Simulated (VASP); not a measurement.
Level of theory: PBEsol GGA, VASP's PBE PAW potentials (set 64) (plane waves; VASP 6.6.1).

The input files of a VASP run:

KPOINTS_OPT:
```
k-points along high-symmetry lines
6
Line-mode
Reciprocal
  0.000000   0.000000   0.000000 ! GAMMA
  0.000000   0.500000   0.000000 ! X

  0.000000   0.500000   0.000000 ! X
  0.500000   0.500000   0.000000 ! M

  0.500000   0.500000   0.000000 ! M
  0.000000   0.000000   0.000000 ! GAMMA

  0.000000   0.000000   0.000000 ! GAMMA
  0.000000   0.000000   0.500000 ! Z

  0.000000   0.000000   0.500000 ! Z
  0.000000   0.500000   0.500000 ! R

  0.000000   0.500000   0.500000 ! R
  0.500000   0.500000   0.500000 ! A

  0.500000   0.500000   0.500000 ! A
  0.000000   0.000000   0.500000 ! Z

  0.000000   0.500000   0.000000 ! X
  0.000000   0.500000   0.500000 ! R

  0.500000   0.500000   0.000000 ! M
  0.500000   0.500000   0.500000 ! A
```

**INCAR**
```
LMAXMIX = 4   ! l cut-off of mixed one-centre charges
LWAVE = .FALSE.
LCHARG = .FALSE.
EDIFF = 1E-6   ! SCF stop (eV)
LASPH = .TRUE.
NELM = 100   ! most electronic steps
SIGMA = 0.01
SYSTEM = ZnCl2
PREC = Accurate
ALGO = Normal   ! blocked Davidson
GGA = PS
ISIF = 2
ENCUT = 300
ISMEAR = 0   ! Gaussian
LREAL = .FALSE.
```

POSCAR:
```
ZnCl2
1
    3.6853800000     0.0000000000     0.0000000000
    0.0000000000     3.6853800000     0.0000000000
    0.0000000000     0.0000000000    10.8866900000
Zn Cl
2 4
Direct
  0.0000000000   0.0000000000   0.0000000000
  0.5000000000   0.5000000000   0.5000000000
  0.5000000000   0.0000000000   0.1231400000
  0.5000000000   0.0000000000   0.6231400000
  0.0000000000   0.5000000000   0.3768600000
  0.0000000000   0.5000000000   0.8768600000
```

KPOINTS:
```
Automatic mesh
0
Gamma
6 6 2
0 0 0
```

POTCAR, in this order: Zn Cl (PBE.64 set). Program: vasp_std.

Problem. Predict the energy per atom (σ→0), band gap (over mesh and band path).

Solution. 
```yaml
energy per atom (σ→0): -2.973 eV/atom
band gap (over mesh and band path): 3.75 eV
```

OSZICAR:
```
...
DAV:  13    -0.178351982210E+02    0.27005E-04   -0.13366E-04  1865   0.209E-01    0.630E-03
DAV:  14    -0.178352005970E+02   -0.23760E-05   -0.18974E-05  1498   0.270E-02    0.869E-03
DAV:  15    -0.178352017963E+02   -0.11993E-05   -0.22051E-06  1150   0.128E-02    0.417E-03
DAV:  16    -0.178352017076E+02    0.88777E-07   -0.10510E-06   949   0.201E-02
   1 F= -.17835202E+02 E0= -.17835202E+02  d E =-.120965E-26
       N       E                     dE             ncg
       N       E                     dE             ncg
       N       E                     dE             ncg
```

The structure comes from a computed database's ZnCl2 entry (P4_2/nmc); how it stands against other phases isn't given here. The cell was not relaxed at this level.
